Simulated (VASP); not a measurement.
These are PBE GGA, VASP's PBE PAW potentials (set 64) (plane waves; VASP 6.6.1) values and carry that method's errors.

Input for VASP

KPOINTS:
```
Automatic mesh
0
gamma
  7 7 4
0 0 0
```

**INCAR**
```
ALGO = Normal
EDIFF = 1E-6
EDIFFG = -0.01
ENCUT = 400
GGA = PE
IBRION = 2
ISIF = 3
ISMEAR = 0
LASPH = .TRUE.
LCHARG = .FALSE.
LREAL = .FALSE.
LWAVE = .FALSE.
NELM = 100
NSW = 50
PREC = Accurate
SIGMA = 0.01
SYSTEM = BeO
```

File POSCAR:
```
BeO
1
    2.6942800000     0.0000000000     0.0000000000
   -1.3471400000     2.3333150000     0.0000000000
    0.0000000000     0.0000000000     4.3760200000
Be O
2 2
Direct
  0.3306250000   0.6657250000  -0.0064530000
  0.6766870000   0.3464000000   0.5004210000
  0.3242790000   0.6611880000   0.3779190000
  0.6684100000   0.3266870000   0.8831140000
```

POTCAR, in this order: Be O (PBE.64 set). Program: vasp_std.

At this cut-off the stress carries a Pulay error, which pulls relaxed volumes low.

### Question
Predict the energy per atom (σ→0), volume per atom.

### Answer

energy per atom (σ→0): -7.127 eV/atom
volume per atom: 6.83 Å^3/atom

File OSZICAR:
```
...
   9 F= -.28506422E+02 E0= -.28506422E+02  d E =-.119319E-03
       N       E                     dE             d eps       ncg     rms          rms(c)
DAV:   1    -0.285064722231E+02   -0.49358E-04   -0.16830E-02  2448   0.130E+00    0.443E-02
DAV:   2    -0.285064597554E+02    0.12468E-04   -0.28436E-04  3132   0.171E-01    0.166E-02
DAV:   3    -0.285064552005E+02    0.45549E-05   -0.88200E-06  2776   0.321E-02    0.697E-03
DAV:   4    -0.285064540581E+02    0.11424E-05   -0.13864E-06  2104   0.149E-02    0.186E-03
DAV:   5    -0.285064539763E+02    0.81817E-07   -0.34103E-07  1536   0.656E-03
  10 F= -.28506454E+02 E0= -.28506454E+02  d E =-.318229E-04
```

The structure comes from a computed database's BeO entry; how it stands against other phases isn't given here. In the starting cell atoms are displaced from their ideal sites. This run relaxes it. The run is one of a series of settings (EDIFFG = -0.01, IBRION = 2, ISIF = 3, NSW = 50 against the base run), some of them coarse on purpose.
